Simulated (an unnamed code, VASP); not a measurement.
# MnF2 (1T-MnF2, 1 layer) in two plane-wave programs, part 2 of 2

Aim: how closely do two programs agree when they are given the same cell, functional and k mesh? Of the first pair: The structure shown is the start of the unnamed-code relaxation below; VASP solves that cell, so the two are compared at the walk's first step.

VASP 6.6.1 and the unnamed code.

So far: The starting structure; the unnamed code: relaxation, PBE.

### 3. VASP: single point, PBE, start cell, pair 1

Level of this step: PBE, spin-polarised from a ferromagnetic start; plane waves and PAW (F, Mn_pv) (VASP).

The same cell, functional, mesh and smearing now go to VASP, with its own data sets.

Lines of VASP's logs that name or quote its potential files are left out.

INCAR

```
SYSTEM = MnF2
PREC = Accurate
ENCUT = 520
EDIFF = 1E-06
NELM = 200
ISMEAR = -1
SIGMA = 0.05
LREAL = .FALSE.
ALGO = Normal
GGA = PE
NBANDS = 24
ISPIN = 2
MAGMOM = 0.1 0.1 4.22
LASPH = .TRUE.
LMAXMIX = 4
LORBIT = 11
LWAVE = .FALSE.
LCHARG = .FALSE.
ISIF = 2
LDIPOL = .TRUE.
IDIPOL = 3
DIPOL = 0.5 0.5 0.5
LVHAR = .TRUE.
GGA_COMPAT = .FALSE.
NELMDL = -8
```

POSCAR

```
MnF2
1.0
    2.6586530000      0.0000000000      0.0000000000
   -1.3293260000      2.3024610000      0.0000000000
    0.0000000000      0.0000000000     19.2749640000
F Mn
2 1
Direct
    0.6666666667      0.3333333333      0.4409865564
    0.3333333333      0.6666666667      0.5590134436
    0.0000000000      0.0000000000      0.5000000000
```

KPOINTS

```
Automatic mesh
0
Gamma
12 12 1
0 0 0
```

The projector-augmented-wave data sets are F and Mn_pv (PBE family, release 64).

On the command line:

```bash
> mpirun -np 1 vasp_std
```

Numbers of over 12 decimals in the logs are rounded to 6 here.

Output:

```text
[banner, memory and clock lines left out]
running    1 mpi-ranks, on    1 nodes
 distrk:  each k-point on    1 cores,    1 groups
 distr:  one band on    1 cores,    1 groups

 POSCAR found type information on POSCAR F Mn
 POSCAR found :  2 types and       3 ions
 LDA part: xc-table for (Slater+PW92), standard interpolation
 POSCAR, INCAR and KPOINTS ok, starting setup
 FFT: planning ... GRIDC
 FFT: planning ... GRID_SOFT
 FFT: planning ... GRID
 WAVECAR not read
 entering main loop
       N       E                     dE             d eps       ncg     rms          rms(c)
DAV:   1     0.237759923419E+03    0.23776E+03   -0.14923E+04  2120   0.976E+02
DAV:   2    -0.468789215136E+00   -0.23823E+03   -0.22709E+03  2128   0.295E+02
DAV:   3    -0.178847779775E+02   -0.17416E+02   -0.17304E+02  2128   0.851E+01
DAV:   4    -0.180763369713E+02   -0.19156E+00   -0.19151E+00  2128   0.106E+01
DAV:   5    -0.180791459286E+02   -0.28090E-02   -0.28089E-02  2136   0.127E+00
DAV:   6    -0.180792374247E+02   -0.91496E-04   -0.91496E-04  2248   0.218E-01
DAV:   7    -0.180792418879E+02   -0.44631E-05   -0.44631E-05  2152   0.435E-02
DAV:   8    -0.180792421510E+02   -0.26310E-06   -0.26324E-06  1832   0.988E-03    0.273E+01
DAV:   9    -0.163457548202E+02    0.17335E+01   -0.82951E+00  2432   0.283E+01    0.182E+01
DAV:  10    -0.161533119873E+02    0.19244E+00   -0.14357E+00  2120   0.143E+01    0.973E+00
DAV:  11    -0.163105305661E+02   -0.15722E+00   -0.18365E-01  2000   0.487E+00    0.360E+00
DAV:  12    -0.163449332783E+02   -0.34403E-01   -0.30585E-02  2048   0.167E+00    0.557E-01
DAV:  13    -0.163583522130E+02   -0.13419E-01   -0.33196E-03  1920   0.491E-01    0.310E-01
DAV:  14    -0.163705111866E+02   -0.12159E-01   -0.42987E-04  1936   0.169E-01    0.235E-01
[...]
DAV:  19    -0.165417082629E+02   -0.84573E-03   -0.62215E-05  1936   0.496E-02    0.152E-02
DAV:  20    -0.165425455153E+02   -0.83725E-03   -0.29164E-05  2016   0.237E-02    0.660E-03
DAV:  21    -0.165427968355E+02   -0.25132E-03   -0.15429E-05  1952   0.163E-02    0.438E-03
DAV:  22    -0.165429681687E+02   -0.17133E-03   -0.16854E-05  2008   0.150E-02    0.390E-03
DAV:  23    -0.165429956919E+02   -0.27523E-04   -0.25615E-06  1792   0.684E-03    0.246E-03
DAV:  24    -0.165430082687E+02   -0.12577E-04   -0.92724E-07  1616   0.452E-03    0.103E-03
DAV:  25    -0.165430190938E+02   -0.10825E-04   -0.70154E-07  1480   0.281E-03    0.660E-04
DAV:  26    -0.165430192596E+02   -0.16583E-06   -0.61619E-08  1424   0.132E-03
   1 F= -.16543019E+02 E0= -.16525587E+02  d E =-.348654E-01  mag=     3.9375
```

OUTCAR, selected parts (step 3):

```text
ion  position               nearest neighbor table
   1  0.667  0.333  0.441-   3 1.91   3 1.91   3 1.91
   2  0.333  0.667  0.559-   3 1.91   3 1.91   3 1.91
   3  0.000  0.000  0.500-   1 1.91   2 1.91   2 1.91   1 1.91   1 1.91   2 1.91

  LATTYP: Found a hexagonal cell.
 ALAT       =     2.6586530000
 C/A-ratio  =     7.2498983508

 Subroutine GETGRP returns: Found 12 space group operations
 (whereof 12 operations were pure point group operations)

The static configuration has the point symmetry D_3d.

 Found     19 irreducible k-points:

   k-points           NKPTS =     19   k-points in BZ     NKDIM =     19   number of bands    NBANDS=     24

   dimension x,y,z NGX =    20 NGY =   20 NGZ =  144
   dimension x,y,z NGXF=    40 NGYF=   40 NGZF=  288

   ENCUT  =  520.0 eV  38.22 Ry    6.18 a.u.   4.94  4.94 35.84*2*pi/ulx,y,z

   NELECT =      27.0000    total number of electrons

 k-points in reciprocal lattice and weights: Automatic mesh
   0.00000000  0.00000000  0.00000000       0.007
   0.08333333  0.00000000  0.00000000       0.042
   0.16666667  0.00000000  0.00000000       0.042
   0.25000000  0.00000000  0.00000000       0.042
   0.33333333  0.00000000  0.00000000       0.042
   0.41666667  0.00000000  0.00000000       0.042
   0.50000000  0.00000000  0.00000000       0.021
   0.08333333  0.08333333  0.00000000       0.042
   0.16666667  0.08333333  0.00000000       0.083
[...]
0.33333333  0.25000000  0.00000000       0.083
   0.33333333  0.33333333  0.00000000       0.014

 dipolmoment           0.000000      0.000000      0.000000 electrons x Angstroem

 average (electrostatic) potential at core
       1 -84.2584       2 -84.2584       3 -76.8030

 E-fermi :  -1.8345

 spin component 1
 k-point     1 :       0.0000    0.0000    0.0000
  band No.  band energies     occupation
    ...
     12      -4.5278      1.00000
     13      -4.5278      1.00000
     14      -4.3185      1.00000
     15      -2.1750      0.99890
     16      -2.1750      0.99890
     17       0.6357      0.00000
     18       2.2210      0.00000
     19       2.7095      0.00000
     20       3.4535      0.00000
     21       3.8708      0.00000
    ...

 k-point     2 :       0.0833    0.0000    0.0000
  band No.  band energies     occupation
    ...
     12      -4.5640      1.00000
     13      -4.4248      1.00000
     14      -4.2707      1.00000
     15      -2.2581      0.99979
     16      -2.1554      0.99837
     17       0.9466      0.00000
     18       2.4364      0.00000
     19       2.9068      0.00000
     20       3.6427      0.00000
     21       4.0939      0.00000
    ...

 k-point     3 :       0.1667    0.0000    0.0000
  band No.  band energies     occupation
    ...
     12      -4.7296      1.00000
     13      -4.1685      1.00000
     14      -4.0850      1.00000
     15      -2.3745      0.99998
     16      -2.0956      0.99463
     17       1.7652      0.00000
     18       3.0420      0.00000
     19       3.4899      0.00000
     20       4.1996      0.00000
     21       4.7201      0.00000
    ...

 k-point     4 :       0.2500    0.0000    0.0000
  band No.  band energies     occupation
    ...
     12      -4.9734      1.00000
     13      -3.8554      1.00000
     14      -3.8074      1.00000
     15      -2.3225      0.99994
     16      -2.0007      0.96525
     17       2.8586      0.00000
     18       3.9925      0.00000
     19       4.4201      0.00000
     20       5.0995      0.00000
     21       5.7016      0.00000
    ...

 k-point     5 :       0.3333    0.0000    0.0000
  band No.  band energies     occupation
    ...
     12      -5.2144      1.00000
     13      -3.5608      1.00000
     14      -3.4956      1.00000
     15      -2.0942      0.99448
     16      -1.8946      0.76867
     17       3.9842      0.00000
     18       5.2719      0.00000
     19       5.6292      0.00000
     20       6.3573      0.00000
     21       7.0267      0.00000
    ...

 k-point     6 :       0.4167    0.0000    0.0000
  band No.  band energies     occupation
    ...
     11      -9.0821      1.00000
     12      -5.3899      1.00000
     13      -3.3458      1.00000
     14      -3.2284      1.00000
     15      -1.8488      0.57084
     16      -1.8119      0.38863
     17       4.8253      0.00000
     18       6.8559      0.00000
     19       7.1395      0.00000
     20       8.0328      0.00000
    ...

  Total       11.9004115     11.9004111      8.5587860      0.0000026      0.0000000     -0.0000000
  in kB      161.5939304    161.5939251    116.2184916      0.0000351      0.0000000     -0.0000000
  external PRESSURE =     146.4687824 kB  Pullay stress =       0.0000000 kB

  energy-cutoff  :      520.00
  volume of cell :      117.99
      direct lattice vectors                 reciprocal lattice vectors
     2.658653000  0.000000000  0.000000000     0.376130319  0.217158863  0.000000000
    -1.329326000  2.302461000  0.000000000     0.000000000  0.434317889  0.000000000
     0.000000000  0.000000000 19.274964000     0.000000000  0.000000000  0.051880771

 POSITION                                       TOTAL-FORCE (eV/Angst)
 -----------------------------------------------------------------------------------
      1.32933      0.76749      8.50000         0.000000      0.000000     -3.805649
      0.00000      1.53497     10.77496        -0.000000     -0.000000      3.805649
      0.00000      0.00000      9.63748         0.000000      0.000000      0.000000
 -----------------------------------------------------------------------------------
    total drift:                                0.000000     -0.000000      0.000000

  FREE ENERGIE OF THE ION-ELECTRON SYSTEM (eV)
  ---------------------------------------------------
  free  energy   TOTEN  =       -16.5430192596 eV

  energy  without entropy=      -16.5081538332  energy(sigma->0) =      -16.52558655

 vacuum level on the upper side and lower side of the slab         2.741         2.741

 total charge
# of ion       s       p       d       tot
------------------------------------------
    1        1.747   4.406   0.000   6.153
    2        1.747   4.406   0.000   6.153
    3        0.269   6.328   5.281  11.878
--------------------------------------------------
tot          3.762  15.140   5.281  24.184

 magnetization (x)
# of ion       s       p       d       tot
------------------------------------------
    1        0.008   0.112   0.000   0.120
    2        0.008   0.112   0.000   0.120
    3        0.011   0.017   3.536   3.564
--------------------------------------------------
tot          0.027   0.241   3.536   3.804

[... 6 further parts left out ...]
```

The cell holds one magnetic atom, so no antiferromagnetic order fits into it.

### 4. Differences

Known differences besides the potentials themselves: VASP starts from the moments at which the unnamed code ended; the data sets hold 29 valence electrons in the unnamed code (on its default PAW (the set named soft_2) files) and 27 in VASP; the cutoff is 420 eV in the unnamed code and 520 eV in VASP. Total energies have different zeros and are not compared.

Forces (eV/Å; atoms numbered as in POSCAR):

```tsv
atom	unnamed code x, y, z	VASP x, y, z
F1	0.000, 0.000, -3.660	0.000, 0.000, -3.806
F2	0.000, 0.000, 3.660	0.000, 0.000, 3.806
Mn3	0.000, 0.000, 0.000	0.000, 0.000, 0.000
```

The forces differ by 69 meV/Å r.m.s., which is 3.8 % of the r.m.s. force of 1.794 eV/Å (both taken over all components). Moments aren't recorded for both runs of this pair, so they may hold unlike magnetic states. Where the cell holds vacuum, a pressure given here is an average over it and none of the material.

### 5. Further runs

Further runs change the set-up of one program: the unnamed code's method, potentials or start, or VASP's data sets, cutoff or form of LDA. The table gives that difference for each run.

```tsv
run	r.m.s. force difference (meV/Å)
as above	69
VASP with the data sets F and Mn_sv	4.7
```

### 6. The unnamed code: relaxation, PBE

This run makes the geometry at which the two programs are then compared.

The structure compared here is the end of the unnamed-code relaxation.

This is the run of step 2 again, met here at its other cell.

### 7. VASP: single point, PBE, cell relaxed in part, pair 2

The same cell, functional, mesh and smearing now go to VASP, with its own data sets.

INCAR, as its differences from that of step 3:

```diff
@@ -2,3 +2,3 @@
 PREC = Accurate
-ENCUT = 520
+ENCUT = 600
 EDIFF = 1E-06
```

POSCAR

```
MnF2
1.0
    3.3399865753      0.0000000000      0.0000000000
   -1.6699932876      2.8925132225      0.0000000000
    0.0000000000      0.0000000000     19.2749637288
F Mn
2 1
Direct
    0.6666666667      0.3333333333      0.4500995247
    0.3333333333      0.6666666667      0.5499004753
    0.0000000000      0.0000000000      0.5000000000
```

KPOINTS is that of step 3.

On the command line:

```bash
> mpirun -np 1 vasp_std
```

Output:

```text
[... set-up lines as in an earlier step ...]
 entering main loop
       N       E                     dE             d eps       ncg     rms          rms(c)
DAV:   1     0.232816553019E+03    0.23282E+03   -0.14275E+04  2128   0.998E+02
DAV:   2     0.266529616212E+01   -0.23015E+03   -0.21560E+03  2176   0.263E+02
DAV:   3    -0.211128097334E+02   -0.23778E+02   -0.23606E+02  2200   0.895E+01
DAV:   4    -0.213930655665E+02   -0.28026E+00   -0.28021E+00  1912   0.117E+01
[...]
DAV:  25    -0.194360323319E+02   -0.33852E-05   -0.90199E-08  1488   0.112E-03    0.355E-04
DAV:  26    -0.194360348761E+02   -0.25442E-05   -0.52406E-08  1416   0.888E-04    0.192E-04
DAV:  27    -0.194360356830E+02   -0.80688E-06   -0.22001E-08  1384   0.522E-04
   1 F= -.19436036E+02 E0= -.19436036E+02  d E =-.131652E-10  mag=     5.0000
```

Parts of OUTCAR (step 7):

```text
  Total        0.0264913      0.0264913     -0.0781596      0.0000000      0.0000000      0.0000000
  in kB        0.2279292      0.2279292     -0.6724794      0.0000000      0.0000000      0.0000000
  external PRESSURE =      -0.0722070 kB  Pullay stress =       0.0000000 kB

 POSITION                                       TOTAL-FORCE (eV/Angst)
 -----------------------------------------------------------------------------------
      1.66999      0.96417      8.67565        -0.000000     -0.000000     -0.018007
     -0.00000      1.92834     10.59931         0.000000      0.000000      0.018007
      0.00000      0.00000      9.63748        -0.000000      0.000000      0.000000
 -----------------------------------------------------------------------------------
    total drift:                                0.000000     -0.000000      0.000000

  FREE ENERGIE OF THE ION-ELECTRON SYSTEM (eV)
  ---------------------------------------------------
  free  energy   TOTEN  =       -19.4360356830 eV

  energy  without entropy=      -19.4360356830  energy(sigma->0) =      -19.43603568

 magnetization (x)
# of ion       s       p       d       tot
------------------------------------------
    1        0.007   0.083   0.000   0.090
    2        0.007   0.083   0.000   0.090
    3        0.025   0.019   4.534   4.578
--------------------------------------------------
tot          0.039   0.185   4.534   4.758

[... 1 part as in an earlier step ...]

[... 2 further parts left out ...]
[key lines of the parts left out:]
E-fermi :  -2.8109
```

### 8. Side by side

What differs besides the data sets and the points named for the pairs above, as far as they apply: the data sets hold 29 valence electrons in the unnamed code (on its default PAW (the set named soft_2) files) and 27 in VASP; the cutoff is 420 eV in the unnamed code and 600 eV in VASP; the unnamed code's pressure holds a Pulay correction, VASP's none; site moments are counted in spheres of each program's own size. Total energies have different zeros and are not compared.

The two programs side by side:

```tsv
quantity	unnamed code	VASP	difference
pressure (GPa)	0.02	-0.01	+0.03
gap on the k mesh (eV)	2.321	2.342	-0.021
total moment (μB)	5.00	5.00	0.00
moment on Mn3 (μB)	4.22	4.58	-0.35
moment on F1 (μB)	0.10	0.09	+0.01
moment on F2 (μB)	0.10	0.09	+0.01
```

The largest component of a force difference here is 17 meV/Å. A gap on the mesh is an upper bound, since the band edges may lie between its points. Where the cell holds vacuum, a pressure given here is an average over it and none of the material.

### 9. Results

```
r.m.s. force difference (single point, PBE, start cell, pair 1)                   : 3.8 % of the r.m.s. force
difference in gap on the k mesh (single point, PBE, cell relaxed in part, pair 2) : -0.021 eV
r.m.s. force difference (single point, PBE, cell relaxed in part, pair 2)         : 8.1 meV/Å
```

What this shows: The r.m.s. force difference is 3.8 % of the r.m.s. force (single point, PBE, start cell, pair 1), beyond the 3 % picked in this series as the mark of a large difference. The data sets hold unlike numbers of valence electrons (29 in the unnamed code and 27 in VASP), so part of the differences may come from the potentials. Single point, PBE, start cell, pair 1, VASP with the data sets F and Mn_sv: r.m.s. force difference goes from 69 to 4.7 meV/Å. Such differences can come from data sets, numerical settings and the points named under the comparisons, not from the functional's error against experiment.

[Lines on the potential files, build, host, timing and source positions are cut from VASP's logs without a mark.]

[Logs are printed without paths, hosts, clocks, repeated set-up lines and the standing remarks that a program may print on its own settings, such as how far it seeks lower states.]

[Hosts, paths, dates, database ids (printed as entryN), source tags and the programs' standing remarks are cut or masked in the printed files.]

[VASP runs that did not converge can be left out without a line of their own.]
